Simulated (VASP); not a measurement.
VASP ran on this input.

### KPOINTS
```
Automatic mesh
0
Monkhorst-Pack
7 6 3
0 0 0
```

### POSCAR
```
YN
1
    0.0000000000     2.4888000000     2.4888000000
    2.4888000000     0.0000000000     2.4888000000
    2.4888000000     2.4888000000     0.0000000000
Y N
1 1
Direct
  0.0000000000   0.0000000000   0.0000000000
  0.5000000000   0.5000000000   0.5000000000
```

INCAR:
```
SYSTEM = YN
PREC = Accurate
ENCUT = 520
EDIFF = 1E-6
NELM = 100
ALGO = Normal
LREAL = .FALSE.
LASPH = .TRUE.
ISMEAR = 0
SIGMA = 0.05
GGA = PE
LMAXMIX = 4
LWAVE = .FALSE.
LCHARG = .FALSE.
ISIF = 2
```

POTCAR, in this order: Y_sv N (PBE.64 set). Program: vasp_std.

The run wrote:

File standard output:
```
 POSCAR found type information on POSCAR Y N
 POSCAR found :  2 types and       2 ions
 Reading from existing POTCAR
 Reading from existing POTCAR
 LDA part: xc-table for (Slater+PW92), standard interpolation

 -----------------------------------------------------------------------------
|                                                                             |
|           W    W    AA    RRRRR   N    N  II  N    N   GGGG   !!!           |
|           W    W   A  A   R    R  NN   N  II  NN   N  G    G  !!!           |
|           W    W  A    A  R    R  N N  N  II  N N  N  G       !!!           |
|           W WW W  AAAAAA  RRRRR   N  N N  II  N  N N  G  GGG   !            |
|           WW  WW  A    A  R   R   N   NN  II  N   NN  G    G                |
|           W    W  A    A  R    R  N    N  II  N    N   GGGG   !!!           |
|                                                                             |
|     Your reciprocal lattice and k-lattice belong to different lattice       |
|     classes:                                                                |
|                                                                             |
|        The reciprocal lattice is body-centered cubic,                       |
|        whereas your k-lattice is triclinic.                                 |
|                                                                             |
|     Results are often still useful ...                                      |
|                                                                             |
 -----------------------------------------------------------------------------

 POSCAR, INCAR and KPOINTS ok, starting setup
 WAVECAR not read
 entering main loop
       N       E                     dE             d eps       ncg     rms          rms(c)
DAV:   1     0.568282441929E+02    0.56828E+02   -0.87313E+03  1520   0.133E+03
DAV:   2    -0.185563980368E+02   -0.75385E+02   -0.69061E+02  2040   0.252E+02
DAV:   3    -0.218251383338E+02   -0.32687E+01   -0.32435E+01  1992   0.468E+01
DAV:   4    -0.219231278599E+02   -0.97990E-01   -0.97926E-01  1988   0.733E+00
DAV:   5    -0.219250254284E+02   -0.18976E-02   -0.18973E-02  1976   0.885E-01    0.281E+01
DAV:   6    -0.183966931803E+02    0.35283E+01   -0.19014E+01  1800   0.301E+01    0.300E+01
DAV:   7    -0.182043520891E+02    0.19234E+00   -0.14301E+00  1880   0.905E+00    0.225E+01
DAV:   8    -0.181888286630E+02    0.15523E-01   -0.29687E-01  1896   0.525E+00    0.828E+00
DAV:   9    -0.181761451662E+02    0.12683E-01   -0.37065E-02  1704   0.187E+00    0.781E-01
DAV:  10    -0.181763830672E+02   -0.23790E-03   -0.97068E-04  2000   0.287E-01    0.616E-01
DAV:  11    -0.181766485041E+02   -0.26544E-03   -0.44110E-04  1664   0.256E-01    0.122E-01
DAV:  12    -0.181766504949E+02   -0.19908E-05   -0.21807E-05  2348   0.433E-02    0.531E-02
DAV:  13    -0.181766498590E+02    0.63592E-06   -0.10928E-06  1180   0.105E-02
   1 F= -.18176650E+02 E0= -.18176650E+02  d E =-.414757E-13
```

File OUTCAR:
```
------------------------ aborting loop because EDIFF is reached ----------------------------------------
  FORCE on cell =-STRESS in cart. coord.  units (eV):
  Direction    XX          YY          ZZ          XY          YZ          ZX
  --------------------------------------------------------------------------------------
  Total       -1.2058942     -1.2058942     -1.2058942     -0.0000000     -0.0000000      0.0000000
  in kB      -62.6642444    -62.6642444    -62.6642444     -0.0000000     -0.0000000      0.0000000
  external PRESSURE =     -62.6642444 kB  Pullay stress =       0.0000000 kB
  volume of cell :       30.83
      direct lattice vectors                 reciprocal lattice vectors
     0.000000000  2.488800000  2.488800000    -0.200900032  0.200900032  0.200900032
     2.488800000  0.000000000  2.488800000     0.200900032 -0.200900032  0.200900032
     2.488800000  2.488800000  0.000000000     0.200900032  0.200900032 -0.200900032
 POSITION                                       TOTAL-FORCE (eV/Angst)
 -----------------------------------------------------------------------------------
      0.00000      0.00000      0.00000        -0.000000     -0.000000     -0.000000
      2.48880      2.48880      2.48880         0.000000      0.000000      0.000000
 -----------------------------------------------------------------------------------
    total drift:                                0.000000      0.000000      0.000000
  FREE ENERGIE OF THE ION-ELECTRON SYSTEM (eV)
  ---------------------------------------------------
  free  energy   TOTEN  =       -18.1766498590 eV

  energy  without entropy=      -18.1766498590  energy(sigma->0) =      -18.17664986
```
(Selected blocks of OUTCAR.)

**Question.** From input and log, find the fault in this run and mend it.

**Answer.** The cause: the mesh has unequal divisions along equivalent axes and breaks the lattice's symmetry. The run ends without an error. Against the sound run, the energy per atom (σ→0) rises by 0.011 eV/atom; the pressure rises by 0.12 GPa; the band gap goes up by 0.24 eV. To mend it, correct KPOINTS.
### KPOINTS
```
Automatic mesh
0
Gamma
7 7 7
0 0 0
```
The mended run (PBE GGA, plane waves, VASP's PBE PAW potentials (set 64)) converges, and its OSZICAR ends with
```
   1 F= -.18198195E+02 E0= -.18198195E+02  d E =-.125896E-08
```

The compound is YN in the rock salt structure. The cell was not relaxed at this level.
